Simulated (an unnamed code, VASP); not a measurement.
# InTe in two plane-wave programs, part 2 of 3

One calculation is typed for both programs; each brings its own data sets. How far apart do they land? The cell is taken from a series of runs on this material, whose earlier steps may have relaxed, scaled, displaced or heated it; both programs get it as it stands.

VASP 6.6.1 and the unnamed code.

So far: The structure; the unnamed code: zone-centre phonons, PBE.

## Step 3: VASP: zone-centre phonons, PBE

Level of this step: PBE; plane waves and PAW (In_d, Te) (VASP).

The same cell, functional and mesh now go to VASP, with its own data sets.

Lines of VASP's logs that name or quote its potential files are left out.

Contents of INCAR:

```
SYSTEM = InTe
PREC = Accurate
ENCUT = 500
EDIFF = 1E-08
NELM = 120
ISMEAR = 0
SIGMA = 0.01
LREAL = .FALSE.
ALGO = Normal
GGA = PE
NBANDS = 25
LORBIT = 11
LWAVE = .FALSE.
LCHARG = .FALSE.
ISIF = 2
IBRION = 8
LASPH = .TRUE.
GGA_COMPAT = .FALSE.
EFERMI = MIDGAP
NELMDL = -8
KPAR = 2
```

Contents of POSCAR:

```
InTe
1.0
    4.3832393420      0.0000000000      0.0000000000
   -2.1916196710      3.9857964521      0.0000000000
    0.0000000000      0.0000000000     34.5000080000
In Te
2 2
Direct
    0.3357716067      0.6715432134      0.3598709507
    0.3357716067      0.6715432134      0.2778100608
    0.6642283933      0.3284567866      0.3982284700
    0.6642283933      0.3284567866      0.2394525415
```

Contents of KPOINTS:

```
Automatic mesh
0
Gamma
9 9 1
0 0 0
```

PAW data sets: In_d and Te (PBE family, release 64).

The run is started by

```bash
mpirun -np 2 vasp_std
```

Log:

```text
[banner, memory and clock lines left out]
running    2 mpi-ranks, on    1 nodes
 distrk:  each k-point on    1 cores,    2 groups
 distr:  one band on    1 cores,    1 groups

 POSCAR found type information on POSCAR InTe
 POSCAR found :  2 types and       4 ions
 LDA part: xc-table for (Slater+PW92), standard interpolation
 POSCAR, INCAR and KPOINTS ok, starting setup
 FFT: planning ... GRIDC
 FFT: planning ... GRID_SOFT
 FFT: planning ... GRID
 WAVECAR not read
 entering main loop
       N       E                     dE             d eps       ncg     rms          rms(c)
DAV:   1     0.270284008733E+03    0.27028E+03   -0.13732E+04  1458   0.107E+03
DAV:   2     0.126064788804E+02   -0.25768E+03   -0.25434E+03  1508   0.268E+02
DAV:   3    -0.119859681159E+02   -0.24592E+02   -0.24489E+02  1619   0.106E+02
DAV:   4    -0.128992285759E+02   -0.91326E+00   -0.91277E+00  1694   0.247E+01
DAV:   5    -0.129212975491E+02   -0.22069E-01   -0.22068E-01  1944   0.359E+00
DAV:   6    -0.129220326614E+02   -0.73511E-03   -0.73511E-03  1954   0.538E-01
DAV:   7    -0.129220564200E+02   -0.23759E-04   -0.23758E-04  1947   0.902E-02
DAV:   8    -0.129220575587E+02   -0.11386E-05   -0.11382E-05  1939   0.176E-02    0.658E+00
DAV:   9    -0.127259568701E+02    0.19610E+00   -0.42660E-01  1619   0.757E+00    0.432E+00
DAV:  10    -0.127185580559E+02    0.73988E-02   -0.31499E-01  1713   0.376E+00    0.888E-01
DAV:  11    -0.127126123547E+02    0.59457E-02   -0.29926E-02  1567   0.180E+00    0.698E-01
DAV:  12    -0.127131384077E+02   -0.52605E-03   -0.42500E-03  1606   0.356E-01    0.233E-01
DAV:  13    -0.127135210405E+02   -0.38263E-03   -0.44340E-04  1615   0.130E-01    0.598E-02
DAV:  14    -0.127136980773E+02   -0.17704E-03   -0.15653E-04  1366   0.612E-02    0.252E-02
[...]
DAV:  23    -0.127139499046E+02   -0.15217E-05   -0.83366E-09  1183   0.319E-04    0.161E-04
DAV:  24    -0.127139507697E+02   -0.86514E-06   -0.24757E-08  1113   0.316E-04    0.213E-04
DAV:  25    -0.127139511035E+02   -0.33381E-06    0.20362E-09  1038   0.155E-04    0.114E-04
DAV:  26    -0.127139514060E+02   -0.30246E-06    0.17554E-09   939   0.128E-04    0.120E-04
DAV:  27    -0.127139515654E+02   -0.15939E-06    0.26365E-09  1037   0.116E-04    0.347E-05
DAV:  28    -0.127139516278E+02   -0.62461E-07    0.36801E-09  1004   0.609E-05    0.246E-05
DAV:  29    -0.127139516428E+02   -0.14977E-07    0.41251E-09  1054   0.399E-05    0.192E-05
DAV:  30    -0.127139516513E+02   -0.84638E-08    0.41704E-09   891   0.320E-05
   1 F= -.12713952E+02 E0= -.12713952E+02  d E =0.000000E+00
 Linear response reoptimize wavefunctions to high precision
DAV:   1    -0.127139516545E+02   -0.32687E-08    0.41655E-09   975   0.255E-05
DAV:   2    -0.127139516545E+02    0.58208E-10    0.41717E-09   785   0.127E-05
DAV:   3    -0.127139516544E+02    0.74579E-10    0.41638E-09   680   0.913E-06
 Linear response DOF=           6
 Linear response progress:
  Degree of freedom:   1/  6
       N       E                     dE             d eps       ncg     rms          rms(c)
RMM:   1    -0.232347601438E+00   -0.23235E+00   -0.13737E-01  2968   0.408E+00
RMM:   2    -0.234757882692E+00   -0.24103E-02   -0.14617E-02  3386   0.863E-01    0.924E-02
RMM:   3    -0.234759720421E+00   -0.18377E-05   -0.17387E-03  3709   0.279E-01    0.416E-02
RMM:   4    -0.234617454471E+00    0.14227E-03   -0.16694E-04  3868   0.961E-02    0.266E-02
RMM:   5    -0.234578533238E+00    0.38921E-04   -0.24083E-05  3749   0.353E-02    0.569E-03
RMM:   6    -0.234562540072E+00    0.15993E-04   -0.58286E-06  3924   0.139E-02    0.162E-03
RMM:   7    -0.234560334078E+00    0.22060E-05   -0.87477E-07  3972   0.509E-03    0.625E-04
RMM:   8    -0.234558950427E+00    0.13837E-05    0.17675E-08  3994   0.222E-03    0.233E-04
RMM:   9    -0.234558949175E+00    0.12520E-08   -0.74081E-08  4283   0.983E-04    0.160E-04
 first order change of Fermi-energy  -0.19788E-03
 force on displaced ion       1 direction 1 :  -3.791   0.007  -0.009
 Linear response progress:
  Degree of freedom:   2/  6
       N       E                     dE             d eps       ncg     rms          rms(c)
RMM:   1    -0.232951709848E+00   -0.23295E+00   -0.14234E-01  1806   0.403E+00
RMM:   2    -0.235244197940E+00   -0.22925E-02   -0.14233E-02  2055   0.857E-01    0.943E-02
RMM:   3    -0.235253514588E+00   -0.93166E-05   -0.17145E-03  2258   0.278E-01    0.431E-02
RMM:   4    -0.235107357135E+00    0.14616E-03   -0.16345E-04  2340   0.966E-02    0.271E-02
RMM:   5    -0.235065770382E+00    0.41587E-04   -0.28757E-05  2274   0.354E-02    0.505E-03
RMM:   6    -0.235052314594E+00    0.13456E-04   -0.64403E-06  2434   0.142E-02    0.193E-03
RMM:   7    -0.235052204604E+00    0.10999E-06   -0.19772E-06  2437   0.514E-03    0.130E-03
RMM:   8    -0.235051407076E+00    0.79753E-06   -0.10503E-06  2285   0.238E-03    0.454E-04
RMM:   9    -0.235050872172E+00    0.53490E-06   -0.10446E-07  2564   0.976E-04    0.233E-04
RMM:  10    -0.235050826158E+00    0.46014E-07   -0.17887E-08  2616   0.488E-04    0.273E-04
RMM:  11    -0.235050802785E+00    0.23373E-07    0.14993E-07  2556   0.263E-04    0.304E-04
RMM:  12    -0.235050842807E+00   -0.40023E-07   -0.30435E-08  2458   0.161E-04    0.303E-04
RMM:  13    -0.235051437440E+00   -0.59463E-06    0.46030E-08  2146   0.193E-04    0.323E-04
[...]
RMM:  12    -0.248854326440E+00    0.65152E-06    0.24166E-07  2328   0.358E-04    0.484E-04
RMM:  13    -0.248854768100E+00   -0.44166E-06    0.37680E-08  2123   0.340E-04    0.225E-04
RMM:  14    -0.248855232743E+00   -0.46464E-06   -0.56625E-08  2306   0.185E-04    0.168E-04
RMM:  15    -0.248855775553E+00   -0.54281E-06   -0.10691E-07  2407   0.236E-04    0.130E-04
RMM:  16    -0.248855683692E+00    0.91860E-07    0.18445E-07  2328   0.873E-05    0.786E-05
RMM:  17    -0.248855519855E+00    0.16384E-06   -0.19480E-08  2417   0.849E-05    0.289E-05
RMM:  18    -0.248855526957E+00   -0.71023E-08   -0.10832E-08  2427   0.646E-05    0.335E-05
 first order change of Fermi-energy   0.17175E+00
 force on displaced ion       1 direction 3 :  -0.000   0.198  -8.891
 Linear response progress:
  Degree of freedom:   4/  6
       N       E                     dE             d eps       ncg     rms          rms(c)
RMM:   1    -0.474640444331E-01   -0.47464E-01    0.58150E-02  3929   0.991E-01
RMM:   2    -0.457080698676E-01    0.17560E-02    0.57837E-04  3404   0.394E-01    0.895E-02
RMM:   3    -0.462809272635E-01   -0.57286E-03   -0.11663E-03  3847   0.144E-01    0.417E-02
RMM:   4    -0.463806649649E-01   -0.99738E-04   -0.98462E-05  3853   0.545E-02    0.276E-02
RMM:   5    -0.464395258356E-01   -0.58861E-04   -0.12329E-05  3782   0.213E-02    0.710E-03
RMM:   6    -0.464446951826E-01   -0.51693E-05   -0.19345E-06  3809   0.746E-03    0.316E-03
RMM:   7    -0.464411886022E-01    0.35066E-05   -0.33672E-07  3620   0.320E-03    0.716E-04
RMM:   8    -0.464429045600E-01   -0.17160E-05   -0.13093E-07  3904   0.111E-03    0.497E-04
RMM:   9    -0.464429454331E-01   -0.40873E-07    0.52318E-07  4348   0.378E-04    0.587E-04
RMM:  10    -0.464432370479E-01   -0.29161E-06   -0.21015E-07  3872   0.172E-04    0.677E-04
RMM:  11    -0.464430604693E-01    0.17658E-06    0.22560E-07  3547   0.148E-04    0.112E-03
RMM:  12    -0.464429625442E-01    0.97925E-07   -0.11341E-07  3693   0.932E-05    0.172E-03
RMM:  13    -0.464430748622E-01   -0.11232E-06    0.25385E-08  3397   0.794E-05    0.113E-03
RMM:  14    -0.464432323537E-01   -0.15749E-06    0.84296E-08  3936   0.878E-05    0.524E-04
RMM:  15    -0.464433082340E-01   -0.75880E-07    0.34382E-07  3506   0.458E-05    0.307E-04
RMM:  16    -0.464433432886E-01   -0.35055E-07    0.14905E-08  3699   0.309E-05    0.200E-04
RMM:  17    -0.464433651580E-01   -0.21869E-07    0.11617E-07  3707   0.279E-05    0.735E-05
RMM:  18    -0.464433738732E-01   -0.87152E-08    0.10027E-07  3909   0.215E-05    0.166E-05
RMM:  19    -0.464433738240E-01    0.49225E-10    0.12043E-07  3171   0.170E-05    0.676E-06
RMM:  20    -0.464433733501E-01    0.47385E-09    0.82619E-08  2539   0.154E-05    0.395E-06
 first order change of Fermi-energy  -0.15866E-03
 force on displaced ion       3 direction 1 :  -3.893  -0.002  -0.001
 Linear response progress:
  Degree of freedom:   5/  6
       N       E                     dE             d eps       ncg     rms          rms(c)
RMM:   1    -0.481123566786E-01   -0.48112E-01    0.61158E-02  2376   0.100E+00
RMM:   2    -0.463145581772E-01    0.17978E-02    0.58991E-04  2076   0.393E-01    0.928E-02
RMM:   3    -0.468972264456E-01   -0.58267E-03   -0.11701E-03  2370   0.146E-01    0.441E-02
RMM:   4    -0.470020610130E-01   -0.10483E-03   -0.10770E-04  2343   0.567E-02    0.277E-02
RMM:   5    -0.470655802770E-01   -0.63519E-04   -0.14872E-05  2296   0.236E-02    0.598E-03
RMM:   6    -0.470624968205E-01    0.30835E-05   -0.18580E-06  2334   0.732E-03    0.340E-03
RMM:   7    -0.470582992969E-01    0.41975E-05   -0.35035E-07  2201   0.331E-03    0.506E-04
RMM:   8    -0.470607013538E-01   -0.24021E-05   -0.69778E-08  2449   0.114E-03    0.653E-04
RMM:   9    -0.470609818145E-01   -0.28046E-06   -0.58037E-08  2521   0.415E-04    0.592E-04
RMM:  10    -0.470609702642E-01    0.11550E-07    0.34692E-07  2003   0.248E-04    0.104E-04
RMM:  11    -0.470610480789E-01   -0.77815E-07   -0.27147E-08  2545   0.994E-05    0.555E-05
RMM:  12    -0.470610574478E-01   -0.93689E-08   -0.16177E-07  2468   0.450E-05    0.336E-05
RMM:  13    -0.470610601478E-01   -0.26999E-08   -0.23753E-08  2255   0.312E-05    0.128E-05
 first order change of Fermi-energy   0.14903E-01
 force on displaced ion       3 direction 2 :  -0.000  -3.720   0.205
 Linear response progress:
  Degree of freedom:   6/  6
       N       E                     dE             d eps       ncg     rms          rms(c)
RMM:   1    -0.699148357682E-01   -0.69915E-01    0.64797E-02  2388   0.968E-01
RMM:   2    -0.688926767625E-01    0.10222E-02   -0.31941E-04  1974   0.365E-01    0.878E-02
RMM:   3    -0.689567619454E-01   -0.64085E-04   -0.46138E-04  2330   0.160E-01    0.454E-02
RMM:   4    -0.689668882871E-01   -0.10126E-04   -0.62403E-05  2369   0.480E-02    0.348E-02
RMM:   5    -0.689220045326E-01    0.44884E-04   -0.40093E-05  2315   0.279E-02    0.844E-03
RMM:   6    -0.689120072590E-01    0.99973E-05   -0.63618E-06  2335   0.990E-03    0.702E-03
RMM:   7    -0.689091593373E-01    0.28479E-05   -0.14719E-06  2299   0.442E-03    0.369E-03
RMM:   8    -0.689074881221E-01    0.16712E-05    0.56308E-07  2293   0.258E-03    0.229E-03
RMM:   9    -0.689092879500E-01   -0.17998E-05   -0.62764E-08  2269   0.121E-03    0.599E-04
RMM:  10    -0.689087298735E-01    0.55808E-06   -0.73686E-07  2318   0.578E-04    0.298E-04
RMM:  11    -0.689095437064E-01   -0.81383E-06   -0.49145E-07  2356   0.303E-04    0.263E-04
RMM:  12    -0.689110106458E-01   -0.14669E-05    0.14903E-07  2075   0.438E-04    0.319E-04
RMM:  13    -0.689109758580E-01    0.34788E-07   -0.20485E-07  2396   0.134E-04    0.195E-04
RMM:  14    -0.689116856789E-01   -0.70982E-06   -0.21804E-07  2352   0.259E-04    0.136E-04
RMM:  15    -0.689117185983E-01   -0.32919E-07    0.52071E-08  2352   0.928E-05    0.576E-05
RMM:  16    -0.689116194134E-01    0.99185E-07    0.62755E-08  2442   0.926E-05    0.255E-05
RMM:  17    -0.689115959122E-01    0.23501E-07    0.32902E-08  2426   0.448E-05    0.294E-05
RMM:  18    -0.689115634538E-01    0.32458E-07   -0.30462E-08  2425   0.530E-05    0.192E-05
RMM:  19    -0.689115748212E-01   -0.11367E-07   -0.25154E-08  2441   0.276E-05    0.111E-05
RMM:  20    -0.689115871692E-01   -0.12348E-07   -0.26453E-08  2431   0.263E-05    0.273E-06
RMM:  21    -0.689115887309E-01   -0.15617E-08   -0.39184E-08  2228   0.205E-05    0.145E-06
 first order change of Fermi-energy  -0.15628E+00
 force on displaced ion       3 direction 3 :   0.000   0.198  -4.543
 Linear response finished
```

(Part 2 of 3 ends here.)

[Lines on the potential files, build, host, timing and source positions are cut from VASP's logs without a mark.]

[Logs are printed without paths, hosts, clocks, repeated set-up lines and the standing remarks that a program may print on its own settings, such as how far it seeks lower states.]

[Hosts, paths, dates, database ids (printed as entryN), source tags and the programs' standing remarks are cut or masked in the printed files.]

[VASP runs that did not converge can be left out without a line of their own.]
